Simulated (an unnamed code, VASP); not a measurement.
# Cross-check of Te2Pt (1T-PtTe2 3 layers, AA) between VASP and the unnamed code, part 2 of 2

One calculation is typed for both programs; each brings its own data sets. How far apart do they land? Of the first pair: The structure shown is the start of the unnamed-code relaxation below; VASP solves that cell, so the two are compared at the walk's first step.

VASP 6.6.1 and the unnamed code.

So far: Starting point; the unnamed code: relaxation, PBE with D3(BJ); VASP: single point, PBE with D3(BJ), start cell, pair 1.

## 3. VASP: single point, PBE with D3(BJ), start cell, pair 1 (continued)

Level of this step: PBE with D3(BJ); plane waves and PAW (Te, Pt) (VASP).

Numbers of over 12 decimals in the logs are rounded to 6 here.

Parts of OUTCAR (step 3):

```text
ion  position               nearest neighbor table
   1  0.667  0.333  0.382-   7 2.62   7 2.62   7 2.62   2 3.37   2 3.37   2 3.37
   2  0.333  0.667  0.423-   7 2.62   7 2.62   7 2.62   1 3.37   1 3.37   1 3.37
   3  0.667  0.333  0.479-   8 2.62   8 2.62   8 2.62   4 3.37   4 3.37   4 3.37
   4  0.333  0.667  0.521-   8 2.62   8 2.62   8 2.62   3 3.37   3 3.37   3 3.37
   5  0.667  0.333  0.577-   9 2.62   9 2.62   9 2.62   6 3.37   6 3.37   6 3.37
   6  0.333  0.667  0.618-   9 2.62   9 2.62   9 2.62   5 3.37   5 3.37   5 3.37
   7  0.000  0.000  0.402-   1 2.62   1 2.62   1 2.62   2 2.62   2 2.62   2 2.62
   8  0.000  0.000  0.500-   3 2.62   3 2.62   3 2.62   4 2.62   4 2.62   4 2.62
   9  0.000  0.000  0.598-   5 2.62   6 2.62   5 2.62   5 2.62   6 2.62   6 2.62

  LATTYP: Found a hexagonal cell.
 ALAT       =     4.0200000000
 C/A-ratio  =    14.6380547264

 Subroutine GETGRP returns: Found 12 space group operations
 (whereof 12 operations were pure point group operations)

The static configuration has the point symmetry D_3d.

 Found     19 irreducible k-points:

   k-points           NKPTS =     19   k-points in BZ     NKDIM =     19   number of bands    NBANDS=     42

   dimension x,y,z NGX =    28 NGY =   28 NGZ =  384
   dimension x,y,z NGXF=    56 NGYF=   56 NGZF=  768

   ENCUT  =  400.0 eV  29.40 Ry    5.42 a.u.   6.56  6.56 95.96*2*pi/ulx,y,z

   NELECT =      66.0000    total number of electrons

 k-points in reciprocal lattice and weights: Automatic mesh
   0.00000000  0.00000000  0.00000000       0.007
   0.08333333 -0.00000000  0.00000000       0.042
   0.16666667  0.00000000  0.00000000       0.042
   0.25000000  0.00000000  0.00000000       0.042
   0.33333333  0.00000000  0.00000000       0.042
   0.41666667 -0.00000000  0.00000000       0.042
   0.50000000  0.00000000  0.00000000       0.021
   0.08333333  0.08333333  0.00000000       0.042
   0.16666667  0.08333333  0.00000000       0.083
[...]
0.33333333  0.25000000  0.00000000       0.083
   0.33333333  0.33333333  0.00000000       0.014

 dipolmoment           0.000000      0.000000     -0.000014 electrons x Angstroem

 average (electrostatic) potential at core
       1 -95.9955       2 -96.0824       3 -96.1483       4 -96.1483       5 -96.0825
       6 -95.9957       7 -76.0332       8 -76.0939       9 -76.0334

 E-fermi :  -0.6747

 k-point     1 :       0.0000    0.0000    0.0000
  band No.  band energies     occupation
    ...
     29      -1.5848      2.00000
     30      -1.5566      2.00000
     31      -1.5566      2.00000
     32      -1.5393      2.00000
     33      -0.8740      1.96357
     34       0.9631      0.00000
     35       0.9631      0.00000
     36       1.1533      0.00000
     37       1.1533      0.00000
     38       1.2514      0.00000
    ...

 k-point     2 :       0.0833   -0.0000    0.0000
  band No.  band energies     occupation
    ...
     29      -1.7939      2.00000
     30      -1.6798      2.00000
     31      -1.6435      2.00000
     32      -1.2197      1.99996
     33      -0.7122      1.35899
     34       0.3883      0.00000
     35       0.6174      0.00000
     36       0.7580      0.00000
     37       0.8327      0.00000
     38       1.0434      0.00000
    ...

 k-point     3 :       0.1667    0.0000    0.0000
  band No.  band energies     occupation
    ...
     29      -1.9989      2.00000
     30      -1.9509      2.00000
     31      -1.7482      2.00000
     32      -1.1640      1.99989
     33      -0.7125      1.36120
     34      -0.2480      0.00039
     35      -0.1103      0.00003
     36      -0.0083      0.00000
     37       0.6560      0.00000
     38       0.8999      0.00000
    ...

 Edisp (eV)   -4.03032

  Total      10.71311    10.71311    11.13847    -0.00000     0.00000     0.00000
  in kB      20.84174    20.84174    21.66926    -0.00000     0.00000     0.00000
  external pressure =       21.12 kB  Pullay stress =        0.00 kB

  energy-cutoff  :      400.00
  volume of cell :      823.55
      direct lattice vectors                 reciprocal lattice vectors
     4.020000000  0.000000000  0.000000000     0.248756219  0.143619475  0.000000000
    -2.010000000  3.481422000  0.000000000     0.000000000  0.287238950  0.000000000
     0.000000000  0.000000000 58.844980000     0.000000000  0.000000000  0.016993803

 POSITION                                       TOTAL-FORCE (eV/Angst)
 -----------------------------------------------------------------------------------
      2.01000      1.16047     22.45000         0.000000      0.000000     -1.963094
     -0.00000      2.32095     24.89833        -0.000000      0.000000      2.004054
      2.01000      1.16047     28.19833        -0.000000      0.000000     -2.033545
     -0.00000      2.32095     30.64665         0.000000     -0.000000      2.033545
      2.01000      1.16047     33.94665        -0.000000     -0.000000     -2.004054
     -0.00000      2.32095     36.39498         0.000000     -0.000000      1.963094
      0.00000      0.00000     23.67416         0.000000      0.000000      0.262746
      0.00000      0.00000     29.42249         0.000000      0.000000      0.000000
      0.00000      0.00000     35.17082         0.000000      0.000000     -0.262746
 -----------------------------------------------------------------------------------
    total drift:                                0.000000     -0.000000     -0.001335

  FREE ENERGIE OF THE ION-ELECTRON SYSTEM (eV)
  ---------------------------------------------------
  free  energy   TOTEN  =       -43.6005457356 eV

  energy  without entropy=      -43.5824588250  energy(sigma->0) =      -43.59150228

 vacuum level on the upper side and lower side of the slab         3.529         3.529

 total charge
# of ion       s       p       d       tot
------------------------------------------
    1        1.388   1.932   0.071   3.391
    2        1.391   1.919   0.075   3.385
    3        1.393   1.916   0.075   3.384
    4        1.393   1.916   0.075   3.384
    5        1.391   1.919   0.075   3.385
    6        1.388   1.932   0.071   3.391
    7        0.708   0.761   8.125   9.594
    8        0.709   0.760   8.130   9.599
    9        0.708   0.761   8.125   9.594
--------------------------------------------------
tot         10.470  13.816  24.823  49.109

[... 3 further parts left out ...]
```

## 4. Differences

Known differences besides the potentials themselves: the unnamed code cuts the interaction across the vacuum, VASP repeats the sheet with a dipole correction (LDIPOL); the data sets hold 150 valence electrons in the unnamed code (on its PAW soft_1 files) and 66 in VASP; the cutoff is 420 eV in the unnamed code and 400 eV in VASP. Total energies have different zeros and are not compared.

Forces (eV/Å; atoms numbered as in POSCAR):

```csv
atom,"unnamed code x, y, z","VASP x, y, z"
Te1,"0.000, 0.000, -1.979","0.000, 0.000, -1.963"
Te2,"0.000, 0.000, 2.021","0.000, 0.000, 2.004"
Te3,"0.000, 0.000, -2.049","0.000, 0.000, -2.034"
Te4,"0.000, 0.000, 2.049","0.000, 0.000, 2.034"
Te5,"0.000, 0.000, -2.021","0.000, 0.000, -2.004"
Te6,"0.000, 0.000, 1.979","0.000, 0.000, 1.963"
Pt7,"0.000, 0.000, 0.262","0.000, 0.000, 0.263"
Pt8,"0.000, 0.000, 0.000","0.000, 0.000, 0.000"
Pt9,"0.000, 0.000, -0.262","0.000, 0.000, -0.263"
```

The forces differ by 7.6 meV/Å r.m.s., which is 0.8 % of the r.m.s. force of 0.946 eV/Å (both taken over all components). Where the cell holds vacuum, a pressure given here is an average over it and none of the material.

## 5. The unnamed code: relaxation, PBE with D3(BJ)

This run makes the geometry at which the two programs are then compared.

The structure compared here is the end of the unnamed-code relaxation.

This is the run of step 2 again, met here at its other cell.

## 6. VASP: single point, PBE with D3(BJ), relaxed cell, pair 2

The same cell, functional, mesh and smearing now go to VASP, with its own data sets.

INCAR reads:

```
SYSTEM = Te2Pt
PREC = Accurate
ENCUT = 400
EDIFF = 1E-06
NELM = 120
ISMEAR = -1
SIGMA = 0.05
LREAL = .FALSE.
ALGO = Normal
GGA = PE
IVDW = 12
NBANDS = 42
LASPH = .TRUE.
LORBIT = 11
LWAVE = .FALSE.
LCHARG = .FALSE.
ISIF = 2
LDIPOL = .TRUE.
IDIPOL = 3
DIPOL = 0.5 0.5 0.5
LVHAR = .TRUE.
GGA_COMPAT = .FALSE.
NELMDL = -8
KPAR = 2
```

POSCAR reads:

```
Te2Pt
1.0
    4.0262254167      0.0000000000      0.0000000000
   -2.0131127083      3.4868134922      0.0000000000
    0.0000000000      0.0000000000     58.8449803277
Te Pt
6 3
Direct
    0.6666666667      0.3333333333      0.3890253063
    0.3333333333      0.6666666667      0.4358188714
    0.6666666667      0.3333333333      0.4767080425
    0.3333333333      0.6666666667      0.5232919575
    0.6666666667      0.3333333333      0.5641811286
    0.3333333333      0.6666666667      0.6109746937
    0.0000000000      0.0000000000      0.4128366880
    0.0000000000      0.0000000000      0.5000000000
    0.0000000000      0.0000000000      0.5871633120
```

KPOINTS reads:

```
Automatic mesh
0
Gamma
12 12 1
0 0 0
```

The projector-augmented-wave data sets are Te and Pt (PBE family, release 64).

Started as:

```console
> mpirun -np 2 vasp_std
```

Output:

```text
[banner, memory and clock lines left out]
running    2 mpi-ranks, on    1 nodes
[...]
LDA part: xc-table for (Slater+PW92), standard interpolation
 [... a notice as in an earlier step ...]

 POSCAR, INCAR and KPOINTS ok, starting setup
[...]
entering main loop
       N       E                     dE             d eps       ncg     rms          rms(c)
DAV:   1     0.481851995800E+03    0.48185E+03   -0.18529E+04  1628   0.933E+02
DAV:   2     0.238391477468E+02   -0.45801E+03   -0.43850E+03  2384   0.187E+02
DAV:   3    -0.396399296884E+02   -0.63479E+02   -0.62116E+02  2004   0.762E+01
DAV:   4    -0.416770602388E+02   -0.20371E+01   -0.20143E+01  2124   0.153E+01
[...]
DAV:  25    -0.404727259360E+02   -0.28591E-05   -0.60054E-08  1190   0.727E-04    0.990E-04
DAV:  26    -0.404727303596E+02   -0.44236E-05   -0.13400E-07  1142   0.838E-04    0.346E-04
DAV:  27    -0.404727312470E+02   -0.88734E-06   -0.86510E-09  1004   0.333E-04
   1 F= -.44845121E+02 E0= -.44825057E+02  d E =-.401282E-01
```

From OUTCAR (step 6):

```text
 Edisp (eV)   -4.37239

  Total      -0.32927    -0.32927    -0.23911    -0.00000     0.00000    -0.00000
  in kB      -0.63860    -0.63860    -0.46374    -0.00000     0.00000    -0.00000
  external pressure =       -0.58 kB  Pullay stress =        0.00 kB

 POSITION                                       TOTAL-FORCE (eV/Angst)
 -----------------------------------------------------------------------------------
      2.01311      1.16227     22.89219        -0.000000     -0.000000      0.016233
     -0.00000      2.32454     25.64575        -0.000000     -0.000000     -0.008287
      2.01311      1.16227     28.05188        -0.000000      0.000000      0.007057
     -0.00000      2.32454     30.79310         0.000000     -0.000000     -0.007057
      2.01311      1.16227     33.19923         0.000000      0.000000      0.008287
     -0.00000      2.32454     35.95279         0.000000      0.000000     -0.016233
      0.00000      0.00000     24.29337         0.000000      0.000000      0.001930
      0.00000      0.00000     29.42249         0.000000      0.000000     -0.000000
      0.00000      0.00000     34.55161         0.000000     -0.000000     -0.001930
 -----------------------------------------------------------------------------------
    total drift:                               -0.000000      0.000000      0.000000

  FREE ENERGIE OF THE ION-ELECTRON SYSTEM (eV)
  ---------------------------------------------------
  free  energy   TOTEN  =       -44.8451208073 eV

  energy  without entropy=      -44.8049925766  energy(sigma->0) =      -44.82505669

[... 1 part as in an earlier step ...]

[... 2 further parts left out ...]
[key lines of the parts left out:]
E-fermi :  -0.8727
```

## 7. Differences

What differs besides the data sets and the points named for the pairs above, as far as they apply: the data sets hold 150 valence electrons in the unnamed code (on its PAW soft_1 files) and 66 in VASP. Total energies have different zeros and are not compared.

The largest component of a force difference here is 16 meV/Å. Where the cell holds vacuum, a pressure given here is an average over it and none of the material.

## 8. Summary of results

* r.m.s. force difference (single point, PBE with D3(BJ), start cell, pair 1): 0.81 % of the r.m.s. force
* r.m.s. force difference (single point, PBE with D3(BJ), relaxed cell, pair 2): 5.3 meV/Å

In words: The r.m.s. force difference is 5.3 meV/Å (single point, PBE with D3(BJ), relaxed cell, pair 2), within the 12 meV/Å picked in this series as the mark of a large difference. The data sets hold unlike numbers of valence electrons (150 in the unnamed code and 66 in VASP), so part of the differences may come from the potentials. Such differences can come from data sets, numerical settings and the points named under the comparisons, not from the functional's error against experiment.

[Lines on the potential files, build, host, timing and source positions are cut from VASP's logs without a mark.]

[Logs are printed without paths, hosts, clocks, repeated set-up lines and the standing remarks that a program may print on its own settings, such as how far it seeks lower states.]

[Hosts, paths, dates, database ids (printed as entryN), source tags and the programs' standing remarks are cut or masked in the printed files.]

[VASP runs that did not converge can be left out without a line of their own.]
